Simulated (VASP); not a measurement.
Data:

```yaml
crystal:
  lattice:
    - [0.00000, 3.26651, 3.25270]
    - [3.25905, 0.00000, 3.25270]
    - [3.25905, 3.26651, 0.00000]
  atoms:
    - { symbol: Sn, position: [0.00000, 0.00000, 0.00000] }
    - { symbol: Sn, position: [0.23661, 0.26339, 0.26339] }
```
Cell charge -0.02.

Calculation: PBE GGA, VASP's PBE PAW potentials (set 64) (plane waves; VASP). Run with NELECT = 28.02, 400 eV cut-off, 6×6×6 Γ-centred mesh, Gaussian smearing of 0.050 eV, potentials Sn_d.

The cell is charged, with a uniform compensating background.

Which forces act on the atoms, in eV/Å?

| atom | Fx | Fy | Fz |
|---|---|---|---|
| Sn1 | 0.661 | 0.000 | 0.000 |
| Sn2 | -0.661 | 0.000 | 0.000 |

Give the stress tensor in GPa (positive for a compressed cell).

```
 3.07   0.00   0.00
 0.00   3.26  -1.99
 0.00  -1.99   3.39
```
The pressure is its mean diagonal, 3.24 GPa.

The compound is Sn in the diamond structure, grey tin, stable below 13 °C. The cell was not relaxed at this level, atoms are displaced from their ideal sites. The run is one of a series of settings (NELECT = 28.02 against the base run), some of them coarse on purpose.
